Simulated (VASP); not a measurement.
These are PBEsol GGA, VASP's PBE PAW potentials (set 64) (plane waves; VASP 6.6.1) values and carry that method's errors.

VASP input:

**INCAR**
```
! general
SYSTEM   =  VGe
PREC     =  Accurate
ENCUT    =  400
LREAL    =  F
LASPH    =  T
ICHARG   =  11

! electronic loop
EDIFF    =  1E-7
NELM     =  100
ALGO     =  Normal
LMAXMIX  =  4

! smearing
ISMEAR   =  0
SIGMA    =  0.05

! functional
GGA      =  PS

! spin
ISPIN    =  2
MAGMOM   =  2*0.1 2*-0.0

! output
LWAVE    =  F
LCHARG   =  F
LORBIT   =  11
```

**KPOINTS**
```
k-points along high-symmetry lines
10
Line-mode
Reciprocal
  0.000000   0.000000   0.000000 ! GAMMA
  0.000000   0.000000   0.500000 ! X

  0.000000   0.000000   0.500000 ! X
  0.250000   0.250000   0.250000 ! P

  0.250000   0.250000   0.250000 ! P
  0.000000   0.500000   0.000000 ! N

  0.000000   0.500000   0.000000 ! N
  0.000000   0.000000   0.000000 ! GAMMA

  0.000000   0.000000   0.000000 ! GAMMA
  0.500000   0.500000  -0.500000 ! M

  0.500000   0.500000  -0.500000 ! M
  0.271812   0.728188  -0.271812 ! S

 -0.271812   0.271812   0.271812 ! S_0
  0.000000   0.000000   0.000000 ! GAMMA

  0.000000   0.000000   0.500000 ! X
 -0.043624   0.043624   0.500000 ! R

  0.500000   0.500000  -0.043624 ! G
  0.500000   0.500000  -0.500000 ! M
```

**POSCAR**
```
VGe
1
   -1.6386210364     1.6386210364     5.5633714876
    1.6386210364    -1.6386210364     5.5633714876
    1.6386210364     1.6386210364    -5.5633714876
V Ge
2 2
Direct
  0.7492690253   0.7492690253   0.0000000000
  0.4992690253   0.9992690253   0.5000000000
  0.1667309747   0.1667309747   1.0000000000
  0.9167309747   0.4167309747   0.5000000000
```

POTCAR, in this order: V_sv Ge_d (PBE.64 set). Program: vasp_std. Read from the step before: CHGCAR.

What VASP printed:

OUTCAR:
```
 ion  position               nearest neighbor table
   1  0.749  0.749  0.000-   4 2.48   4 2.48   3 2.49   3 2.49   3 2.49   3 2.49
   2  0.499  0.999  0.500-   3 2.48   3 2.48   4 2.49   4 2.49   4 2.49   4 2.49
   3  0.167  0.167  0.000-   2 2.48   2 2.48   1 2.49   1 2.49   1 2.49   1 2.49
   4  0.917  0.417  0.500-   1 2.48   1 2.48   2 2.49   2 2.49   2 2.49   2 2.49
  LATTYP: Found a body centered tetragonal cell.
 ALAT       =     3.2772420728
 C/A-ratio  =     3.3951544402
 Subroutine PRICEL returns:
 Original cell was already a primitive cell.
 Subroutine GETGRP returns: Found  8 space group operations
The static configuration has the point symmetry C_2v.
 The point group associated with its full space group is C_4v.
The dynamic configuration has the point symmetry C_2v.
The overall configuration has the point symmetry C_2v.
 Subroutine INISYM returns: Found  8 space group operations
   k-points           NKPTS =     90   k-points in BZ     NKDIM =     90   number of bands    NBANDS=     32
   number of dos      NEDOS =    301   number of ions     NIONS =      4
   total plane-waves  NPLWV =  64000
   dimension x,y,z NGX =    40 NGY =   40 NGZ =   40
   dimension x,y,z NGXF=    80 NGYF=   80 NGZF=   80
   ions per type =               2   2
   PREC   = accura    normal or accurate (medium, high low for compatibility)
   ISTART =      0    job   : 0-new  1-cont  2-samecut
   ICHARG =     11    charge: 1-file 2-atom 10-const
   ISPIN  =      2    spin polarized calculation?
   LNONCOLLINEAR =      F non collinear calculations
   LSORBIT =      F    spin-orbit coupling
   INIWAV =      1    electr: 0-lowe 1-rand  2-diag
   ENCUT  =  400.0 eV  29.40 Ry    5.42 a.u.   9.83  9.83  9.83*2*pi/ulx,y,z
   NELM   =    100;   NELMIN=  2; NELMDL= -5     # of ELM steps
   EDIFF  = 0.1E-06   stopping-criterion for ELM
   LREAL  =      F    real-space projection
   NLSPLINE    = F    spline interpolate recip. space projectors
   LMAXMIX     =    4 max onsite mixed and CHGCAR
   VOSKOWN=      0    Vosko Wilk Nusair interpolation
   EDIFFG = 0.1E-05   stopping-criterion for IOM
   NSW    =      0    number of steps for IOM
   NBLOCK =      1;   KBLOCK =      1    inner block; outer block
   IBRION =     -1    ionic relax: 0-MD 1-quasi-New 2-CG
   NFREE  =      0    steps in history (QN), initial steepest desc. (CG)
   ISIF   =      2    stress and relaxation
   ISYM   =      2    0-nonsym 1-usesym 2-fastsym
   TEIN   =    0.0    initial temperature
   TEBEG  =    0.0;   TEEND  =   0.0 temperature during run
   SMASS  =  -3.00    Nose mass-parameter (am)
   PSTRESS=    0.0 pullay stress
   NELECT =      54.0000    total number of electrons
   EFERMI =   0.00;   METHOD = LEGACY
   ISMEAR =     0;   SIGMA  =   0.05  broadening in eV -4-tet -1-fermi 0-gaus
   IALGO  =     38    algorithm
   LDIAG  =      T    sub-space diagonalisation (order eigenvalues)
   IMIX   =      4    mixing-type and parameters
     AMIX     =   0.40;   BMIX     =  1.00
     AMIX_MAG =   1.60;   BMIX_MAG =  1.00
     AMIN     =   0.10
   GGA     = PS    functional components
   VOSKOWN =     0    Vosko Wilk Nusair interpolation
   LHFCALC =     F    Hartree Fock is set to
   LHFONE  =     F    Hartree Fock one center treatment
   AEXX    =    0.0000 exact exchange contribution
   IVDW    =     0    specifies the selected vdW correction
   LEPSILON=     F    determine dielectric tensor
   LRPA    =     F    only Hartree local field effects (RPA)
  energy-cutoff  :      400.00
  volume of cell :       59.75
      direct lattice vectors                 reciprocal lattice vectors
    -1.638621036  1.638621036  5.563371488     0.000000000  0.305134616  0.089873560
     1.638621036 -1.638621036  5.563371488     0.305134616  0.000000000  0.089873560
     1.638621036  1.638621036 -5.563371488     0.305134616  0.305134616  0.000000000
 k-point     1 :   0.0000 0.0000 0.0000  plane waves:    1087
 k-point     2 :   0.0000 0.0000 0.0556  plane waves:    1099
 k-point     3 :   0.0000 0.0000 0.1111  plane waves:    1099
 k-point     4 :   0.0000 0.0000 0.1667  plane waves:    1091
 k-point     5 :   0.0000 0.0000 0.2222  plane waves:    1084
...
```

**OSZICAR**
```
       N       E                     dE             d eps       ncg     rms          rms(c)
DAV:   1     0.535718321873E+03    0.53572E+03   -0.26662E+04 15192   0.371E+03
DAV:   2     0.380069530862E+02   -0.49771E+03   -0.48950E+03 11680   0.762E+02
DAV:   3    -0.259596977108E+02   -0.63967E+02   -0.62956E+02 13112   0.199E+02
DAV:   4    -0.287461689609E+02   -0.27865E+01   -0.27439E+01 13072   0.456E+01
DAV:   5    -0.288200742846E+02   -0.73905E-01   -0.73881E-01 14216   0.797E+00
DAV:   6    -0.288224357907E+02   -0.23615E-02   -0.23614E-02 13960   0.111E+00
DAV:   7    -0.288224921437E+02   -0.56353E-04   -0.56353E-04 14976   0.180E-01
DAV:   8    -0.288224940343E+02   -0.18906E-05   -0.18908E-05 13784   0.287E-02
DAV:   9    -0.288224941202E+02   -0.85884E-07   -0.84836E-07 10992   0.567E-03
   1 F= -.28822494E+02 E0= -.28819993E+02  d E =-.500156E-02  mag=    -0.0001
```

OUTCAR:
```



 magnetization (x)

# of ion       s       p       d       tot
------------------------------------------
    1       -0.000  -0.000  -0.000  -0.000
    2       -0.000  -0.000  -0.000  -0.000
    3        0.000  -0.000  -0.000  -0.000
    4        0.000  -0.000  -0.000  -0.000
--------------------------------------------------
tot         -0.000  -0.000  -0.000  -0.000
```
(Selected blocks of OUTCAR.)

**OUTCAR**
```
 val. band max:        8.1638265643   @ k =   0.1944   0.3056   0.1944

 cond. band min:       8.1902111687   @ k =  -0.0906   0.0906   0.0906



 spin component 1

 k-point     1 :       0.0000    0.0000    0.0000
  band No.  band energies     occupation
      1     -55.3700      1.00000
      2     -55.3572      1.00000
      3     -29.4576      1.00000
      4     -29.3370      1.00000
      5     -29.3106      1.00000
      6     -29.3106      1.00000
      7     -29.2977      1.00000
      8     -29.2977      1.00000
      9     -15.3074      1.00000
     10     -15.3073      1.00000
     11     -15.2984      1.00000
     12     -15.2981      1.00000
     13     -15.2981      1.00000
     14     -15.2942      1.00000
     15     -15.2900      1.00000
     16     -15.2788      1.00000
     17     -15.2606      1.00000
     18     -15.2606      1.00000
     19      -3.1694      1.00000
     20       0.1368      1.00000
     21       3.1602      1.00000
     22       6.9408      1.00000
     23       7.2450      1.00000
     24       7.6470      1.00000
     25       7.8108      1.00000
     26       7.8108      1.00000
     27       8.2920      0.00028
     28       8.2920      0.00028
     29       9.2044      0.00000
     30       9.4558      0.00000
     31      10.5019      0.00000
     32      12.6356      0.00000

 k-point     2 :       0.0000    0.0000    0.0556
  band No.  band energies     occupation
      1     -55.3696      1.00000
      2     -55.3571      1.00000
      3     -29.4563      1.00000
      4     -29.3381      1.00000
      5     -29.3130      1.00000
      6     -29.3123      1.00000
      7     -29.3002      1.00000
      8     -29.2998      1.00000
      9     -15.3057      1.00000
     10     -15.3052      1.00000
     11     -15.3005      1.00000
     12     -15.2999      1.00000
     13     -15.2972      1.00000
     14     -15.2926      1.00000
     15     -15.2902      1.00000
...
```

The density is held fixed in this step, so its total energy and stress have no physical meaning.

The "val. band max" and "cond. band min" lines don't show a gap: this is a metal. They are only the levels nearest the Fermi level among the sampled k-points. Bands 27 and 28 are nearly empty at Γ but nearly full at X, so they cross the Fermi level.

The structure was generated: VGe was put into the NbAs type (I4_1md), which need not be its known phase. It was relaxed first.
